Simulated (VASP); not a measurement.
These are PBEsol GGA, VASP's PBE PAW potentials (set 64) (plane waves; VASP 6.6.1) values and carry that method's errors.

VASP ran on this input.

**INCAR**
```
# general
SYSTEM  = In
PREC    = Accurate
ENCUT   = 400   # plane-wave cut-off (eV)
LREAL   = .FALSE.   # projection in real space or not
LASPH   = .TRUE.
ICHARG  = 11

# electronic loop
EDIFF   = 1E-7   # SCF stop (eV)
NELM    = 100   # most electronic steps
ALGO    = Normal
LMAXMIX = 4

# smearing
ISMEAR  = 0   # Gaussian
SIGMA   = 0.05

# functional
GGA     = PS

# output
LWAVE   = .FALSE.
LCHARG  = .FALSE.
LORBIT  = 11   # lm-projected
```

**POSCAR**
```
In
3.3577040
 -0.4780896488   0.4780896488   0.7367907056
  0.4780896488  -0.4780896488   0.7367907056
  0.4780896488   0.4780896488  -0.7367907056
In
1
Cartesian
  0.0000000000   0.0000000000   0.0000000000
```

### KPOINTS
```
k-points along high-symmetry lines
10
Line-mode
Reciprocal
  0.000000   0.000000   0.000000 ! GAMMA
 -0.000000   0.000000   0.500000 ! X

 -0.000000   0.000000   0.500000 ! X
  0.250000   0.250000   0.250000 ! P

  0.250000   0.250000   0.250000 ! P
  0.000000   0.500000  -0.000000 ! N

  0.000000   0.500000  -0.000000 ! N
  0.000000   0.000000   0.000000 ! GAMMA

  0.000000   0.000000   0.000000 ! GAMMA
  0.500000   0.500000  -0.500000 ! M

  0.500000   0.500000  -0.500000 ! M
  0.357770   0.642230  -0.357770 ! S

 -0.357770   0.357770   0.357770 ! S_0
  0.000000   0.000000   0.000000 ! GAMMA

 -0.000000   0.000000   0.500000 ! X
 -0.215539   0.215539   0.500000 ! R

  0.500000   0.500000  -0.215539 ! G
  0.500000   0.500000  -0.500000 ! M
```

POTCAR, in this order: In_d (PBE.64 set). Program: vasp_std. Read from the step before: CHGCAR.

The run wrote:

File OSZICAR:
```
       N       E                     dE             d eps       ncg     rms          rms(c)
DAV:   1     0.640821086569E+02    0.64082E+02   -0.56449E+03  1820   0.139E+03
DAV:   2     0.885488388117E-01   -0.63994E+02   -0.62752E+02  1822   0.259E+02
DAV:   3    -0.224813620238E+01   -0.23367E+01   -0.23309E+01  2164   0.606E+01
DAV:   4    -0.229458298459E+01   -0.46447E-01   -0.46435E-01  2406   0.825E+00
DAV:   5    -0.229627972790E+01   -0.16967E-02   -0.16967E-02  2226   0.121E+00
DAV:   6    -0.229637638538E+01   -0.96657E-04   -0.96656E-04  2552   0.222E-01
DAV:   7    -0.229637722169E+01   -0.83632E-06   -0.83640E-06  2266   0.209E-02
DAV:   8    -0.229637723024E+01   -0.85504E-08   -0.84565E-08  1748   0.262E-03
   1 F= -.22963772E+01 E0= -.22959840E+01  d E =-.786372E-03
```

OUTCAR:
```
 val. band max:        6.6079368274   @ k =   0.5000   0.5000  -0.2788

 cond. band min:       6.6256832089   @ k =   0.0000   0.3889   0.0000



 k-point     1 :       0.0000    0.0000    0.0000
  band No.  band energies     occupation
      1      -7.0111      2.00000
      2      -6.8776      2.00000
      3      -6.8776      2.00000
      4      -6.8074      2.00000
      5      -6.6739      2.00000
      6      -2.0954      2.00000
      7      18.3977      0.00000
      8      18.3977      0.00000
      9      18.5999      0.00000
     10      19.3111      0.00000

 k-point     2 :       0.0000    0.0000    0.0556
  band No.  band energies     occupation
      1      -6.9963      2.00000
      2      -6.8857      2.00000
      3      -6.8695      2.00000
      4      -6.8031      2.00000
      5      -6.6805      2.00000
      6      -1.9983      2.00000
      7      17.7465      0.00000
      8      17.9512      0.00000
      9      18.0283      0.00000
     10      18.8630      0.00000

 k-point     3 :       0.0000    0.0000    0.1111
  band No.  band energies     occupation
      1      -6.9529      2.00000
      2      -6.9088      2.00000
      3      -6.8457      2.00000
      4      -6.7937      2.00000
      5      -6.6978      2.00000
      6      -1.7055      2.00000
      7      16.5153      0.00000
      8      16.7439      0.00000
      9      17.1975      0.00000
     10      18.0505      0.00000

 k-point     4 :       0.0000    0.0000    0.1667
  band No.  band energies     occupation
      1      -6.9441      2.00000
      2      -6.8849      2.00000
      3      -6.8085      2.00000
      4      -6.7974      2.00000
      5      -6.7101      2.00000
      6      -1.2136      2.00000
      7      15.2430      0.00000
      8      15.5130      0.00000
      9      16.2207      0.00000
     10      17.2611      0.00000

 k-point     5 :       0.0000    0.0000    0.2222
  band No.  band energies     occupation
...
```

The density is held fixed in this step, so its total energy and stress have no physical meaning. Unless said otherwise, spin-orbit coupling is left out, though it shifts the bands of the heavy elements here.

The compound is In in the bct structure. It was relaxed first. It is a metal: the "val. band max" and "cond. band min" in OUTCAR are only the highest filled and lowest empty levels at the sampled k-points, and the small distance between them is no band gap.
